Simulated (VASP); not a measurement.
Crystal: CdSiN2.

```
CELL_PARAMETERS angstrom
1.56391 0.90292 5.72500
-1.56391 0.90292 5.72500
0.00000 -1.80584 5.72500
ATOMIC_POSITIONS crystal
Cd 0.99670 0.99670 0.99670
Si 0.49231 0.49231 0.49231
N 0.39799 0.39799 0.39799
N 0.86299 0.86299 0.86299
```

The cell was built by a generator and needn't be a form met in nature.

Base run:

* Program: VASP 6.6.1
* Functional: PBEsol
* Potentials or basis: VASP PAW PBE potentials, release 64 (Cd, Si, N)
* Cutoff: 520 eV
* k mesh: 8 × 8 × 8
* Occupations: fermi-dirac, width 0.02 eV
* Spin: no spin polarisation

Its results: band gap on the k mesh none (metal or under the smearing width); pressure 0.6 GPa; largest force 0.487 eV/Å.

**Question.** The run is repeated on the same cell with these changes: functional from PBEsol to PBE; further incar settings from ALGO = Normal; EDIFF = 1e-06; NBANDS = 21 to ALGO = Fast; EDIFF = 1e-06; NBANDS = 21. What comes out?

**Answer.** Band gap on the k mesh none (metal or under the smearing width); pressure 5.7 GPa; largest force 0.376 eV/Å.

Caveats: the PAW data sets were made with another functional, which shifts forces and pressure a little (some runs).

Wall time of the runs with 4 atoms in the input: PBEsol single point, 1.9 min; PBE single point, 2.3 min. They ran on one MPI rank of Intel Xeon Platinum 8488C (Sapphire Rapids). Launch command: `mpirun -np 1 vasp_std > vasp.out`. The times give a sense of scale, and aren't a controlled comparison. The hosts were shared, so the times are rough.
